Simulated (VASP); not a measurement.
Method: RPBE GGA, VASP's PBE PAW potentials (set 64) (plane waves; VASP 6.6.1).

The input files of a VASP run:

**INCAR**
```
LWAVE=.False.
PREC=Accurate
LORBIT=11   ! lm-projected
NEDOS=601   ! DOS grid
LASPH=.True.   ! aspherical one-centre terms
NELM=100
SYSTEM=Li2S
ISMEAR=-5   ! tetrahedra, Bloechl
LEFG=.True.
LREAL=.False.
ISIF=2   ! forces and stress, cell fixed
LCHARG=.True.
GGA=RP
ALGO=Normal   ! blocked Davidson
EDIFF=1E-7   ! SCF stop (eV)
ENCUT=520   ! plane-wave cut-off (eV)
```

### POSCAR
```
Li2S
5.7667650
  0.0000000000   0.5000000357   0.5000000357
  0.5000000357   0.0000000000   0.5000000357
  0.5000000357   0.5000000357   0.0000000000
Li S
2 1
Direct
  0.2500000000   0.2500000000   0.2500000000
  0.7500000000   0.7500000000   0.7500000000
  0.0000000000   0.0000000000   0.0000000000
```

File KPOINTS:
```
Automatic mesh
0
Gamma
  8 8 8
```

POTCAR, in this order: Li_sv S (PBE.64 set). Program: vasp_std.

What VASP printed:

### OSZICAR
```
       N       E                     dE             d eps       ncg     rms          rms(c)
DAV:   1     0.385813937617E+02    0.38581E+02   -0.56161E+03   580   0.115E+03
DAV:   2    -0.524673036041E+01   -0.43828E+02   -0.42349E+02   708   0.197E+02
DAV:   3    -0.114696327145E+02   -0.62229E+01   -0.62058E+01  1062   0.567E+01
DAV:   4    -0.117319315945E+02   -0.26230E+00   -0.26204E+00   836   0.135E+01
DAV:   5    -0.117389811461E+02   -0.70496E-02   -0.70486E-02   904   0.197E+00    0.454E+00
DAV:   6    -0.114401560587E+02    0.29883E+00   -0.68307E-01   630   0.385E+00    0.351E+00
DAV:   7    -0.114350211210E+02    0.51349E-02   -0.20823E-01   816   0.244E+00    0.201E+00
DAV:   8    -0.114547318846E+02   -0.19711E-01   -0.47846E-02   720   0.146E+00    0.588E-01
DAV:   9    -0.114541368653E+02    0.59502E-03   -0.18313E-03   792   0.258E-01    0.272E-01
DAV:  10    -0.114556579315E+02   -0.15211E-02   -0.45229E-03   622   0.394E-01    0.201E-01
DAV:  11    -0.114556372121E+02    0.20719E-04   -0.16050E-04   826   0.881E-02    0.627E-02
DAV:  12    -0.114556608419E+02   -0.23630E-04   -0.46105E-05   626   0.420E-02    0.577E-03
DAV:  13    -0.114556637221E+02   -0.28802E-05   -0.67880E-06   820   0.158E-02    0.117E-02
DAV:  14    -0.114556635316E+02    0.19050E-06   -0.49464E-07   714   0.539E-03    0.435E-04
DAV:  15    -0.114556636796E+02   -0.14797E-06   -0.87598E-08   662   0.232E-03    0.455E-04
DAV:  16    -0.114556637233E+02   -0.43688E-07   -0.54416E-09   334   0.677E-04
   1 F= -.11455664E+02 E0= -.11455664E+02  d E =0.000000E+00
```

OUTCAR:
```
------------------------ aborting loop because EDIFF is reached ----------------------------------------
  FORCE on cell =-STRESS in cart. coord.  units (eV):
  Direction    XX          YY          ZZ          XY          YZ          ZX
  --------------------------------------------------------------------------------------
  Total        0.0348853      0.0348853      0.0348853     -0.0000000      0.0000000     -0.0000000
  in kB        1.1657777      1.1657777      1.1657777     -0.0000000      0.0000000     -0.0000000
  external PRESSURE =       1.1657777 kB  Pullay stress =       0.0000000 kB
  volume of cell :       47.94
      direct lattice vectors                 reciprocal lattice vectors
     0.000000000  2.883382706  2.883382706    -0.173407435  0.173407435  0.173407435
     2.883382706  0.000000000  2.883382706     0.173407435 -0.173407435  0.173407435
     2.883382706  2.883382706  0.000000000     0.173407435  0.173407435 -0.173407435
 POSITION                                       TOTAL-FORCE (eV/Angst)
 -----------------------------------------------------------------------------------
      1.44169      1.44169      1.44169        -0.000000     -0.000000     -0.000000
      4.32507      4.32507      4.32507         0.000000      0.000000      0.000000
      0.00000      0.00000      0.00000        -0.000000     -0.000000      0.000000
 -----------------------------------------------------------------------------------
    total drift:                                0.000000     -0.000000      0.000000
  FREE ENERGIE OF THE ION-ELECTRON SYSTEM (eV)
  ---------------------------------------------------
  free  energy   TOTEN  =       -11.4556637233 eV

  energy  without entropy=      -11.4556637233  energy(sigma->0) =      -11.45566372

 total charge

# of ion       s       p       d       tot
------------------------------------------
    1        2.018   0.040   0.000   2.058
    2        2.018   0.040   0.000   2.058
    3        1.303   2.496   0.000   3.799
--------------------------------------------------
tot          5.339   2.576   0.000   7.915

 Electric field gradients after diagonalization (V/A^2)
 (convention: |V_zz| > |V_xx| > |V_yy|)
----------------------------------------------------------------------
 ion       V_xx      V_yy      V_zz     asymmetry (V_yy - V_xx)/ V_zz
----------------------------------------------------------------------
   1      -0.006    -0.006     0.013       0.000
   2      -0.006    -0.006     0.013       0.000
   3       0.000     0.000    -0.000       0.000
```
(Selected blocks of OUTCAR.)

### OUTCAR
```
 val. band max:        1.3436369463   @ k =   0.0000   0.0000   0.0000

 cond. band min:       4.9112479132   @ k =   0.5000   0.5000   0.0000


 Fermi energy:         1.4083151676

 k-point     1 :       0.0000    0.0000    0.0000
  band No.  band energies     occupation
      1     -43.1345      2.00000
      2     -43.0990      2.00000
      3      -9.5720      2.00000
      4       1.3436      2.00000
      5       1.3436      2.00000
      6       1.3436      2.00000
      7       5.6288      0.00000
      8       7.6677      0.00000
      9       7.6678      0.00000
     10       7.6678      0.00000

 k-point     2 :       0.1250    0.0000    0.0000
  band No.  band energies     occupation
      1     -43.1332      2.00000
      2     -43.1004      2.00000
      3      -9.5192      2.00000
      4       0.7870      2.00000
      5       1.2623      2.00000
      6       1.2623      2.00000
      7       6.0500      0.00000
      8       7.8941      0.00000
      9       7.8941      0.00000
     10       7.9859      0.00000

 k-point     3 :       0.2500    0.0000    0.0000
  band No.  band energies     occupation
      1     -43.1292      2.00000
      2     -43.1040      2.00000
      3      -9.3842      2.00000
      4      -0.2416      2.00000
      5       1.0850      2.00000
      6       1.0850      2.00000
      7       6.7198      0.00000
      8       8.2104      0.00000
      9       8.2104      0.00000
     10       8.7698      0.00000

 k-point     4 :       0.3750    0.0000    0.0000
  band No.  band energies     occupation
      1     -43.1232      2.00000
      2     -43.1095      2.00000
      3      -9.2369      2.00000
      4      -1.0616      2.00000
      5       0.9290      2.00000
      6       0.9290      2.00000
      7       7.2274      0.00000
      8       8.1187      0.00000
      9       8.1188      0.00000
     10       9.4879      0.00000

 k-point     5 :       0.5000    0.0000    0.0000
...
```

The compound is Li2S in the antifluorite structure. It was relaxed first.
